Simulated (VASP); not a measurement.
# LiH: bond curve in the RPA

LiH, molecule in box, 2 atoms in the cell. PBE, RPA total energies; PAW potentials Li_sv_GW, H_GW (PBE set).

## Input

INCAR.step1:
```
SYSTEM = LiH
ISMEAR   = 0              ! smearing method
SIGMA    = 0.01           ! smearing width, eV
EDIFF    = 1E-8           ! SCF threshold, eV
PREC     = Accurate       ! precision mode
LASPH    = .True.         ! aspherical terms in the spheres
LREAL    = .False.        ! projectors in reciprocal space
LCHARG   = .False.        ! write CHGCAR
ENCUT    = 450            ! plane-wave cutoff, eV
GGA      = PE             ! functional
LWAVE    = .True.         ! write WAVECAR
ALGO     = Normal         ! electronic algorithm
```

INCAR.step2, as INCAR.step1 but for:
```
- LWAVE = .True.
- ALGO = Normal
+ ALGO = Eigenval
+ NELM = 1
+ LWAVE = .False.
+ PRECFOCK = Fast
+ LHFCALC = .True.
+ AEXX = 1.0
+ ALDAC = 0.0
+ AGGAC = 0.0
+ HFRCUT = -1
```

INCAR.step3, as INCAR.step2 but for:
```
- ALGO = Eigenval
- NELM = 1
- LHFCALC = .True.
- AEXX = 1.0
- ALDAC = 0.0
- AGGAC = 0.0
- HFRCUT = -1
+ ALGO = ACFDT
+ NOMEGA = 8
```

KPOINTS:
```
k-points
0
Gamma
  1 1 1
```

POSCAR.step1:
```
LiH
1.0
    6.0000000000      0.0000000000      0.0000000000
    0.0000000000      6.0000000000      0.0000000000
    0.0000000000      0.0000000000      6.4000000000
Li H
1 1
Direct
    0.5000000000      0.5000000000      0.3902968750
    0.5000000000      0.5000000000      0.6097031250
```

POSCAR.step4:
```
LiH
1.0
    6.0000000000      0.0000000000      0.0000000000
    0.0000000000      6.0000000000      0.0000000000
    0.0000000000      0.0000000000      6.4000000000
Li H
1 1
Direct
    0.5000000000      0.5000000000      0.3828125000
    0.5000000000      0.5000000000      0.6171875000
```

POSCAR.step7:
```
LiH
1.0
    6.0000000000      0.0000000000      0.0000000000
    0.0000000000      6.0000000000      0.0000000000
    0.0000000000      0.0000000000      6.4000000000
Li H
1 1
Direct
    0.5000000000      0.5000000000      0.3753359375
    0.5000000000      0.5000000000      0.6246640625
```

POSCAR.step10:
```
LiH
1.0
    6.0000000000      0.0000000000      0.0000000000
    0.0000000000      6.0000000000      0.0000000000
    0.0000000000      0.0000000000      6.4000000000
Li H
1 1
Direct
    0.5000000000      0.5000000000      0.3678593750
    0.5000000000      0.5000000000      0.6321406250
```

POSCAR.step13:
```
LiH
1.0
    6.0000000000      0.0000000000      0.0000000000
    0.0000000000      6.0000000000      0.0000000000
    0.0000000000      0.0000000000      6.4000000000
Li H
1 1
Direct
    0.5000000000      0.5000000000      0.3578828125
    0.5000000000      0.5000000000      0.6421171875
```

POSCAR.step16:
```
LiH
1.0
    6.0000000000      0.0000000000      0.0000000000
    0.0000000000      6.0000000000      0.0000000000
    0.0000000000      0.0000000000      6.4000000000
Li H
1 1
Direct
    0.5000000000      0.5000000000      0.3379375000
    0.5000000000      0.5000000000      0.6620625000
```

Commands (each step's output is kept before the next begins):
```
cat potpaw_PBE.64/Li_sv_GW/POTCAR potpaw_PBE.64/H_GW/POTCAR > POTCAR
cp INCAR.step1 INCAR
cp POSCAR.step1 POSCAR
mpirun -np 8 vasp_gam > vasp.out
cp INCAR.step2 INCAR
mpirun -np 8 vasp_gam > vasp.out
rm WAVECAR CHG
cp INCAR.step3 INCAR
mpirun -np 8 vasp_gam > vasp.out
rm WAVECAR CHG
cp INCAR.step1 INCAR
cp POSCAR.step4 POSCAR
mpirun -np 8 vasp_gam > vasp.out
cp INCAR.step2 INCAR
mpirun -np 8 vasp_gam > vasp.out
rm WAVECAR CHG
cp INCAR.step3 INCAR
mpirun -np 8 vasp_gam > vasp.out
rm WAVECAR CHG
cp INCAR.step1 INCAR
cp POSCAR.step7 POSCAR
mpirun -np 8 vasp_gam > vasp.out
cp INCAR.step2 INCAR
mpirun -np 8 vasp_gam > vasp.out
rm WAVECAR CHG
cp INCAR.step3 INCAR
mpirun -np 8 vasp_gam > vasp.out
rm WAVECAR CHG
cp INCAR.step1 INCAR
cp POSCAR.step10 POSCAR
mpirun -np 8 vasp_gam > vasp.out
cp INCAR.step2 INCAR
mpirun -np 8 vasp_gam > vasp.out
rm WAVECAR CHG
cp INCAR.step3 INCAR
mpirun -np 8 vasp_gam > vasp.out
rm WAVECAR CHG
cp INCAR.step1 INCAR
cp POSCAR.step13 POSCAR
mpirun -np 8 vasp_gam > vasp.out
cp INCAR.step2 INCAR
mpirun -np 8 vasp_gam > vasp.out
rm WAVECAR CHG
cp INCAR.step3 INCAR
mpirun -np 8 vasp_gam > vasp.out
rm WAVECAR CHG
cp INCAR.step1 INCAR
cp POSCAR.step16 POSCAR
mpirun -np 8 vasp_gam > vasp.out
cp INCAR.step2 INCAR
mpirun -np 8 vasp_gam > vasp.out
rm WAVECAR CHG
cp INCAR.step3 INCAR
mpirun -np 8 vasp_gam > vasp.out
```

## Result

- RPA: depth below the longest distance (meV/atom): 127
- PBE: depth below the longest distance (meV/atom): 121
- Exact exchange without correlation: depth below the longest distance (meV/atom): 124

Energy from the last point (meV/atom) against distance:

| A, bond length | PBE | Exact exchange, no correlation | RPA |
|---|---|---|---|
| 1.404 | -8.2 | 10 | -14.9 |
| 1.5 | -80.9 | -76.5 | -89.8 |
| 1.596 | -114.5 | -118.1 | -123.2 |
| 1.691 | -120 | -122.5 | -124 |
| 1.819 | -97.5 | -92.5 | -93.4 |
| 2.074 | 0 | 0 | 0 |

Distance at the minimum: RPA 1.65 Å, PBE 1.67 Å.

Limits: The box is 6 Å wide, so the molecule feels its copies and the curve isn't quite that of a free one.

VASP 6.6.1 took 394 s on 8 cores (Intel Xeon 6975P-C (Granite Rapids)), a shared host.
